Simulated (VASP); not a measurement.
Calculation: LDA (Ceperley-Alder, Perdew-Zunger), VASP's LDA PAW potentials (set 64) (plane waves; VASP).

VASP ran on this input.

**INCAR**
```
# general
SYSTEM  = TlBr
PREC    = Accurate
ENCUT   = 500
LREAL   = F
LASPH   = T

# electronic loop
EDIFF   = 1E-6
NELM    = 100
ALGO    = Normal
LMAXMIX = 4

# smearing
ISMEAR  = 0
SIGMA   = 0.05

# ions
IBRION  = 2
NSW     = 40
ISIF    = 3
EDIFFG  = -0.02
PSTRESS = 100

# output
LWAVE   = F
LCHARG  = F
```

**POSCAR**
```
TlBr
1
    3.7002085132     0.0000000000     0.0000000000
    0.0000000000     3.7002085132     0.0000000000
    0.0000000000     0.0000000000     3.7002085132
Tl Br
1 1
Direct
  0.0000000000   0.0000000000   0.0000000000
  0.5000000000   0.5000000000   0.5000000000
```

KPOINTS:
```
Automatic mesh
0
Gamma
7 7 7
0 0 0
```

POTCAR, in this order: Tl_d Br (LDA.64 set). Program: vasp_std.

What VASP printed:

File OSZICAR:
```
       N       E                     dE             d eps       ncg     rms          rms(c)
DAV:   1     0.975922984226E+02    0.97592E+02   -0.10106E+04   584   0.124E+03
DAV:   2    -0.324620044520E+01   -0.10084E+03   -0.98437E+02   718   0.250E+02
DAV:   3    -0.659818420798E+01   -0.33520E+01   -0.33483E+01   602   0.422E+01
DAV:   4    -0.661735720559E+01   -0.19173E-01   -0.19172E-01   686   0.379E+00
DAV:   5    -0.661750935949E+01   -0.15215E-03   -0.15215E-03   620   0.322E-01    0.498E+00
DAV:   6    -0.648591267686E+01    0.13160E+00   -0.23987E-01   590   0.327E+00    0.311E+00
DAV:   7    -0.647296035706E+01    0.12952E-01   -0.79948E-02   638   0.165E+00    0.117E+00
DAV:   8    -0.647170843094E+01    0.12519E-02   -0.10789E-02   572   0.789E-01    0.101E-01
DAV:   9    -0.647159407168E+01    0.11436E-03   -0.60833E-04   650   0.203E-01    0.385E-02
DAV:  10    -0.647160719403E+01   -0.13122E-04   -0.10896E-04   584   0.702E-02    0.156E-02
DAV:  11    -0.647160164751E+01    0.55465E-05   -0.37070E-05   602   0.457E-02    0.532E-03
DAV:  12    -0.647160172111E+01   -0.73591E-07   -0.22480E-06   516   0.115E-02
   1 F= -.33095570E+01 E0= -.33095570E+01  d E =-.330956E+01
       N       E                     dE             d eps       ncg     rms          rms(c)
DAV:   1    -0.869466380683E+01   -0.22231E+01   -0.46501E+01   566   0.596E+01    0.900E+00
DAV:   2    -0.645459951307E+01    0.22401E+01   -0.50081E+00   560   0.236E+01    0.293E+00
DAV:   3    -0.616753498058E+01    0.28706E+00   -0.10489E+00   572   0.946E+00    0.168E+00
DAV:   4    -0.616312418363E+01    0.44108E-02   -0.21200E-02   560   0.131E+00    0.856E-01
DAV:   5    -0.616215202268E+01    0.97216E-03   -0.32256E-03   590   0.486E-01    0.194E-01
DAV:   6    -0.616222781714E+01   -0.75794E-04   -0.18379E-04   644   0.131E-01    0.568E-02
DAV:   7    -0.616222266811E+01    0.51490E-05   -0.11151E-05   578   0.282E-02    0.430E-03
DAV:   8    -0.616222249436E+01    0.17374E-06   -0.71401E-07   322   0.812E-03
   2 F= -.33471547E+01 E0= -.33471547E+01  d E =-.375978E-01
       N       E                     dE             d eps       ncg     rms          rms(c)
DAV:   1    -0.663379616361E+01   -0.47157E+00   -0.63248E+00   572   0.234E+01    0.330E+00
DAV:   2    -0.635339627593E+01    0.28040E+00   -0.52217E-01   560   0.642E+00    0.120E+00
DAV:   3    -0.630868634426E+01    0.44710E-01   -0.15892E-01   566   0.355E+00    0.966E-01
DAV:   4    -0.630772949987E+01    0.95684E-03   -0.32551E-03   566   0.492E-01    0.203E-01
DAV:   5    -0.630756539590E+01    0.16410E-03   -0.10209E-03   620   0.302E-01    0.358E-02
DAV:   6    -0.630755503886E+01    0.10357E-04   -0.29621E-05   602   0.501E-02    0.124E-02
DAV:   7    -0.630755455164E+01    0.48722E-06   -0.13990E-06   510   0.946E-03
   3 F= -.33691090E+01 E0= -.33691090E+01  d E =-.595520E-01
```

### OUTCAR
```
------------------------ aborting loop because EDIFF is reached ----------------------------------------
  FORCE on cell =-STRESS in cart. coord.  units (eV):
  Direction    XX          YY          ZZ          XY          YZ          ZX
  --------------------------------------------------------------------------------------
  Total        2.9302044      2.9302044      2.9302044     -0.0000000      0.0000000     -0.0000000
  in kB       99.7195406     99.7195406     99.7195406     -0.0000000      0.0000000     -0.0000000
  external PRESSURE =      -0.2804594 kB  Pullay stress =     100.0000000 kB
  volume of cell :       47.08
      direct lattice vectors                 reciprocal lattice vectors
     3.610849679  0.000000000 -0.000000000     0.276943127  0.000000000 -0.000000000
     0.000000000  3.610849679  0.000000000     0.000000000  0.276943127  0.000000000
     0.000000000  0.000000000  3.610849679     0.000000000 -0.000000000  0.276943127
  FREE ENERGIE OF THE ION-ELECTRON SYSTEM (eV)
  ---------------------------------------------------
  free  energy   TOTEN  =        -6.3075545516 eV

  energy  without entropy=       -6.3075545516  energy(sigma->0) =       -6.30755455
  enthalpy is  TOTEN    =        -3.3691090222 eV   P V=        2.9384455295

 reached required accuracy - stopping structural energy minimisation
```
(Selected blocks of OUTCAR.)

CONTCAR:
```
TlBr
   1.00000000000000
     3.6108496790805407    0.0000000000000000   -0.0000000000000000
     0.0000000000000000    3.6108496790805407    0.0000000000000000
     0.0000000000000000    0.0000000000000000    3.6108496790805407
  Tl              Br
     1     1
Direct
     0.0000000000000000    0.0000000000000000    0.0000000000000000
     0.5000000000000000    0.5000000000000000    0.5000000000000000
```

Energy and stress use the plane-wave basis of the starting cell.

The compound is TlBr in the CsCl type structure. This run relaxes it under an external pressure of 10 GPa. Symmetry was kept, so distortions that lower it aren't found.
